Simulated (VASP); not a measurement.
Here is the system:

```yaml
crystal:
  lattice:
    - [3.44500, 0.00000, 0.00000]
    - [-1.72250, 2.98346, 0.00000]
    - [0.00000, 0.00000, 5.76300]
  atoms:
    - { symbol: Fe, position: [0.00000, 0.00000, 0.00000], spin: 4.0 }
    - { symbol: Fe, position: [0.00000, 0.00000, 0.50000], spin: 4.0 }
    - { symbol: S, position: [0.33333, 0.66667, 0.25000] }
    - { symbol: S, position: [0.66667, 0.33333, 0.75000] }
```

Calculation: PBE GGA, VASP's PBE PAW potentials (set 64) (plane waves; VASP). Numerical set-up: 300 eV cut-off, 6×6×3 Γ-centred mesh, Gaussian smearing of 0.14 eV, potentials Fe S.

At this cut-off the stress carries a Pulay error, which pulls relaxed volumes low. The moments were started parallel, and other spin orders were not tried in this run.

Q: Give the stress tensor in GPa (positive for a compressed cell).

A: 
```
-5.08   0.00   0.00
 0.00  -5.08   0.00
 0.00   0.00  -4.57
```
The pressure is its mean diagonal, -4.91 GPa.

The structure comes from a measured FeS entry (P6_3/mmc) of the Crystallography Open Database, whose conditions weren't checked. The cell was not relaxed at this level. The k-mesh is coarse (spacing up to 0.36 per Å, 2π included), so the numbers may not be converged in it.
